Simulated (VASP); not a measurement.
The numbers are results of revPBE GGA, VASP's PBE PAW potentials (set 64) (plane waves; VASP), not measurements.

A VASP calculation is set up with these files.

INCAR:
```
SYSTEM = MoSe2
PREC = Accurate
ENCUT = 520
EDIFF = 1E-7
NELM = 100
ALGO = Normal
LREAL = .FALSE.
LASPH = .TRUE.
ISMEAR = 0
SIGMA = 0.05
GGA = RE
LMAXMIX = 4
LWAVE = .FALSE.
LCHARG = .FALSE.
ISIF = 4
IBRION = 2
NSW = 30
EDIFFG = -0.01
```

File KPOINTS:
```
Automatic mesh
0
gamma
8 8 2
```

File POSCAR:
```
MoSe2
1
    1.6375331262    -2.8362910034     0.0000000000
    1.6375331262     2.8362910034     0.0000000000
    0.0000000000     0.0000000000    16.5774674510
Mo Se
2 4
Direct
  0.3333330000   0.6666670000   0.2500000000
  0.6666670000   0.3333330000   0.7500000000
  0.3333330000   0.6666670000   0.8487539803
  0.6666670000   0.3333330000   0.3487539803
  0.6666670000   0.3333330000   0.1512460197
  0.3333330000   0.6666670000   0.6512460197
```

POTCAR, in this order: Mo_sv Se (PBE.64 set). Program: vasp_std.

The run wrote:

### OSZICAR
```
...
DAV:   9    -0.377530210616E+02   -0.25713E-02   -0.12741E-01  1622   0.170E+00    0.927E-01
DAV:  10    -0.377501250819E+02    0.28960E-02   -0.24989E-02  1672   0.926E-01    0.135E-01
DAV:  11    -0.377507265374E+02   -0.60146E-03   -0.14219E-03  1492   0.219E-01    0.551E-02
DAV:  12    -0.377509510859E+02   -0.22455E-03   -0.65971E-04  1457   0.157E-01    0.302E-02
DAV:  13    -0.377510185613E+02   -0.67475E-04   -0.18252E-04  1499   0.733E-02    0.142E-02
DAV:  14    -0.377510330346E+02   -0.14473E-04   -0.30340E-05  1653   0.349E-02    0.606E-03
DAV:  15    -0.377510335211E+02   -0.48647E-06   -0.23693E-06  1395   0.968E-03    0.390E-03
DAV:  16    -0.377510337700E+02   -0.24891E-06   -0.57149E-07  1340   0.468E-03    0.482E-04
DAV:  17    -0.377510338107E+02   -0.40699E-07   -0.30104E-08  1034   0.105E-03
   1 F= -.37751034E+02 E0= -.37751034E+02  d E =-.377510E+02
       N       E                     dE             d eps       ncg     rms          rms(c)
DAV:   1    -0.378318204199E+02   -0.80787E-01   -0.77018E+00  1268   0.128E+01    0.224E+00
DAV:   2    -0.378502531664E+02   -0.18433E-01   -0.45617E-01  1445   0.262E+00    0.104E+00
DAV:   3    -0.378480211329E+02    0.22320E-02   -0.65828E-02  1547   0.128E+00    0.840E-01
DAV:   4    -0.378437533334E+02    0.42678E-02   -0.19481E-02  1462   0.649E-01    0.338E-01
DAV:   5    -0.378436435101E+02    0.10982E-03   -0.16008E-03  1595   0.194E-01    0.588E-02
DAV:   6    -0.378435917082E+02    0.51802E-04   -0.20076E-04  1465   0.795E-02    0.267E-02
DAV:   7    -0.378435827403E+02    0.89679E-05   -0.43861E-05  1519   0.279E-02    0.664E-03
DAV:   8    -0.378435846956E+02   -0.19553E-05   -0.96861E-06  1431   0.192E-02    0.291E-03
DAV:   9    -0.378435854584E+02   -0.76285E-06   -0.26775E-06  1306   0.975E-03    0.105E-03
DAV:  10    -0.378435856296E+02   -0.17119E-06   -0.19135E-07  1237   0.254E-03    0.652E-04
DAV:  11    -0.378435856817E+02   -0.52102E-07   -0.48297E-08   995   0.163E-03
   2 F= -.37843586E+02 E0= -.37843586E+02  d E =-.925519E-01
       N       E                     dE             d eps       ncg     rms          rms(c)
DAV:   1    -0.378435965145E+02   -0.10885E-04   -0.11084E-03  1345   0.153E-01    0.270E-02
DAV:   2    -0.378435996575E+02   -0.31430E-05   -0.60122E-05  1457   0.303E-02    0.114E-02
DAV:   3    -0.378435999292E+02   -0.27176E-06   -0.56572E-06  1623   0.123E-02    0.878E-03
DAV:   4    -0.378435997684E+02    0.16079E-06   -0.20299E-06  1521   0.665E-03    0.357E-03
DAV:   5    -0.378436000190E+02   -0.25055E-06   -0.17811E-07   962   0.233E-03    0.637E-04
DAV:   6    -0.378435999740E+02    0.44959E-07   -0.36160E-08   858   0.108E-03
   3 F= -.37843600E+02 E0= -.37843600E+02  d E =-.925662E-01
       N       E                     dE             d eps       ncg     rms          rms(c)
DAV:   1    -0.380370321129E+02   -0.19343E+00   -0.84405E+00  1248   0.181E+01    0.239E+00
DAV:   2    -0.379266164700E+02    0.11042E+00   -0.59941E-01  1361   0.410E+00    0.124E+00
DAV:   3    -0.379005386668E+02    0.26078E-01   -0.86535E-02  1500   0.164E+00    0.492E-01
DAV:   4    -0.378912529764E+02    0.92857E-02   -0.35986E-02  1504   0.887E-01    0.256E-01
DAV:   5    -0.378898067811E+02    0.14462E-02   -0.49028E-03  1545   0.318E-01    0.722E-02
DAV:   6    -0.378895445166E+02    0.26226E-03   -0.75129E-04  1446   0.121E-01    0.355E-02
DAV:   7    -0.378895269489E+02    0.17568E-04   -0.16357E-04  1502   0.664E-02    0.164E-02
DAV:   8    -0.378895371473E+02   -0.10198E-04   -0.26704E-05  1380   0.359E-02    0.561E-03
DAV:   9    -0.378895417599E+02   -0.46126E-05   -0.57041E-06  1262   0.159E-02    0.222E-03
DAV:  10    -0.378895425091E+02   -0.74924E-06   -0.86107E-07  1383   0.596E-03    0.988E-04
DAV:  11    -0.378895426853E+02   -0.17622E-06   -0.14370E-07  1077   0.252E-03    0.305E-04
DAV:  12    -0.378895427163E+02   -0.30960E-07   -0.18825E-08   879   0.991E-04
   4 F= -.37889543E+02 E0= -.37889543E+02  d E =-.459427E-01
       N       E                     dE             d eps       ncg     rms          rms(c)
DAV:   1    -0.383309540473E+02   -0.44141E+00   -0.23896E+01  1240   0.304E+01    0.396E+00
DAV:   2    -0.380184659394E+02    0.31249E+00   -0.15117E+00  1337   0.676E+00    0.200E+00
DAV:   3    -0.379463740557E+02    0.72092E-01   -0.21029E-01  1504   0.262E+00    0.805E-01
DAV:   4    -0.379232690926E+02    0.23105E-01   -0.86468E-02  1536   0.140E+00    0.399E-01
DAV:   5    -0.379199696150E+02    0.32995E-02   -0.13043E-02  1570   0.523E-01    0.133E-01
DAV:   6    -0.379193663991E+02    0.60322E-03   -0.25057E-03  1512   0.230E-01    0.477E-02
DAV:   7    -0.379194243906E+02   -0.57992E-04   -0.23335E-04  1410   0.992E-02    0.191E-02
DAV:   8    -0.379194630062E+02   -0.38616E-04   -0.53870E-05  1366   0.474E-02    0.943E-03
DAV:   9    -0.379194747384E+02   -0.11732E-04   -0.17431E-05  1489   0.267E-02    0.359E-03
DAV:  10    -0.379194764594E+02   -0.17211E-05   -0.20031E-06  1292   0.857E-03    0.180E-03
DAV:  11    -0.379194768324E+02   -0.37297E-06   -0.52520E-07  1314   0.422E-03    0.548E-04
DAV:  12    -0.379194769185E+02   -0.86046E-07   -0.46171E-08   952   0.129E-03
   5 F= -.37919477E+02 E0= -.37919477E+02  d E =-.758769E-01
       N       E                     dE             d eps       ncg     rms          rms(c)
DAV:   1    -0.379199090355E+02   -0.43220E-03   -0.24770E-02  1240   0.981E-01    0.133E-01
DAV:   2    -0.379195788970E+02    0.33014E-03   -0.16998E-03  1458   0.225E-01    0.682E-02
DAV:   3    -0.379195027058E+02    0.76191E-04   -0.27205E-04  1562   0.902E-02    0.269E-02
DAV:   4    -0.379194742258E+02    0.28480E-04   -0.10573E-04  1543   0.484E-02    0.148E-02
DAV:   5    -0.379194708216E+02    0.34041E-05   -0.14702E-05  1581   0.181E-02    0.384E-03
DAV:   6    -0.379194703918E+02    0.42979E-06   -0.23245E-06  1311   0.706E-03    0.177E-03
DAV:   7    -0.379194705519E+02   -0.16004E-06   -0.39503E-07  1279   0.392E-03    0.726E-04
DAV:   8    -0.379194706606E+02   -0.10875E-06   -0.60896E-08   945   0.171E-03    0.238E-04
DAV:   9    -0.379194706970E+02   -0.36413E-07   -0.33355E-08   853   0.133E-03
   6 F= -.37919471E+02 E0= -.37919471E+02  d E =-.758707E-01
       N       E                     dE             d eps       ncg     rms          rms(c)
DAV:   1    -0.379191676563E+02    0.30300E-03   -0.15245E-01  1268   0.149E+00    0.281E-01
DAV:   2    -0.379197402185E+02   -0.57256E-03   -0.75258E-03  1429   0.316E-01    0.118E-01
DAV:   3    -0.379197287793E+02    0.11439E-04   -0.18614E-04  1504   0.696E-02    0.799E-02
DAV:   4    -0.379197328999E+02   -0.41206E-05   -0.18671E-04  1599   0.669E-02    0.256E-02
DAV:   5    -0.379197166959E+02    0.16204E-04   -0.90453E-05  1503   0.430E-02    0.452E-03
DAV:   6    -0.379197168715E+02   -0.17557E-06   -0.49088E-06  1319   0.973E-03    0.503E-03
DAV:   7    -0.379197166559E+02    0.21557E-06   -0.31390E-07  1196   0.252E-03    0.136E-03
DAV:   8    -0.379197166464E+02    0.94815E-08   -0.26450E-08   921   0.116E-03
   7 F= -.37919717E+02 E0= -.37919717E+02  d E =-.245949E-03
       N       E                     dE             d eps       ncg     rms          rms(c)
DAV:   1    -0.379198538612E+02   -0.13721E-03   -0.26737E-02  1268   0.624E-01    0.119E-01
DAV:   2    -0.379199574870E+02   -0.10363E-03   -0.13063E-03  1422   0.132E-01    0.489E-02
DAV:   3    -0.379199590436E+02   -0.15567E-05   -0.30498E-05  1504   0.283E-02    0.334E-02
DAV:   4    -0.379199629023E+02   -0.38587E-05   -0.30268E-05  1568   0.271E-02    0.111E-02
DAV:   5    -0.379199607097E+02    0.21927E-05   -0.15492E-05  1533   0.180E-02    0.196E-03
DAV:   6    -0.379199605276E+02    0.18209E-06   -0.83020E-07  1262   0.402E-03    0.219E-03
DAV:   7    -0.379199606590E+02   -0.13144E-06   -0.44337E-08   788   0.108E-03    0.521E-04
DAV:   8    -0.379199606772E+02   -0.18142E-07   -0.10028E-08   767   0.540E-04
   8 F= -.37919961E+02 E0= -.37919961E+02  d E =-.489980E-03
```

**OUTCAR**
```
------------------------ aborting loop because EDIFF is reached ----------------------------------------
  FORCE on cell =-STRESS in cart. coord.  units (eV):
  Direction    XX          YY          ZZ          XY          YZ          ZX
  --------------------------------------------------------------------------------------
  Total        0.2545460      0.2545461      0.2994082      0.0000000      0.0000000      0.0000000
  in kB        2.6484261      2.6484272      3.1151950      0.0000000      0.0000000      0.0000000
  external PRESSURE =       2.8040161 kB  Pullay stress =       0.0000000 kB
  volume of cell :      153.99
      direct lattice vectors                 reciprocal lattice vectors
     1.669495360 -2.891651384 -0.000000000     0.299491698 -0.172911577 -0.000000000
     1.669495360  2.891651384  0.000000000     0.299491698  0.172911577 -0.000000000
     0.000000000  0.000000000 15.948796462    -0.000000000 -0.000000000  0.062700656
  FREE ENERGIE OF THE ION-ELECTRON SYSTEM (eV)
  ---------------------------------------------------
  free  energy   TOTEN  =       -37.9199606772 eV

  energy  without entropy=      -37.9199606772  energy(sigma->0) =      -37.91996068

 reached required accuracy - stopping structural energy minimisation
```
(Selected blocks of OUTCAR.)

**CONTCAR**
```
MoSe2
   1.00000000000000
     1.6694953603860652   -2.8916513837455677   -0.0000000000000000
     1.6694953603860652    2.8916513837455677    0.0000000000000000
     0.0000000000000000    0.0000000000000000   15.9487964618517832
  Mo              Se
     2     4
Direct
     0.3333330000000032    0.6666669999999968    0.2500000000000000
     0.6666669999999968    0.3333330000000032    0.7500000000000000
     0.3333330000000032    0.6666669999999968    0.8547855718280550
     0.6666669999999968    0.3333330000000032    0.3547855718280550
     0.6666669999999968    0.3333330000000032    0.1452144281719450
     0.3333330000000032    0.6666669999999968    0.6452144281719450
```

Without a dispersion term in the relaxation, distances and binding between the weakly bound layers, chains or molecules are unreliable, and so is what depends on them.

The compound is MoSe2 in the 2H layered structure. This cell is one point of a volume scan, at 0.94 of the reference volume. Symmetry was kept, so distortions that lower it aren't found.
